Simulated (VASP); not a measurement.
Data:

```
Sn
1.0
   -2.74443     2.74443     1.48743
    2.74443    -2.74443     1.48743
    2.74443     2.74443    -1.48743
Sn
2
Cartesian
  2.74443   0.00000   0.74372
  0.00000   0.00000   0.00000
```

These are PBE GGA, VASP's PBE PAW potentials (set 64) (plane waves; VASP 6.6.1) values and carry that method's errors. Settings: 500 eV cut-off, 14×14×14 Γ-centred mesh, first-order Methfessel-Paxton smearing of 0.10 eV, potentials Sn_d.

Energy and stress use the plane-wave basis of the starting cell.

Q: The ions, cell shape and volume at an external pressure of 30.0 GPa are relaxed. Predict the relaxed structure.

A: 
```
Sn
1.0
   -2.68178     2.68178     1.45768
    2.68178    -2.68178     1.45768
    2.68178     2.68178    -1.45768
Sn
2
Direct
  0.25000   0.75000   0.50000
  0.00000   0.00000   0.00000
```
Space group I4_1/amd (141), at a tolerance of 0.03 Å.

Q: How do energy and volume change from the first to the last step?

A: The energy (σ→0) changes by +222.5 meV/atom and the volume by -6.4 %, in 8 ionic steps.

The compound is Sn in the beta structure. This run relaxes it under an external pressure of 30 GPa, where real tin has already left the beta structure for a denser body-centred one, so the result is the compressed beta phase and not tin's stable structure at this pressure. Symmetry was kept, so distortions that lower it aren't found.
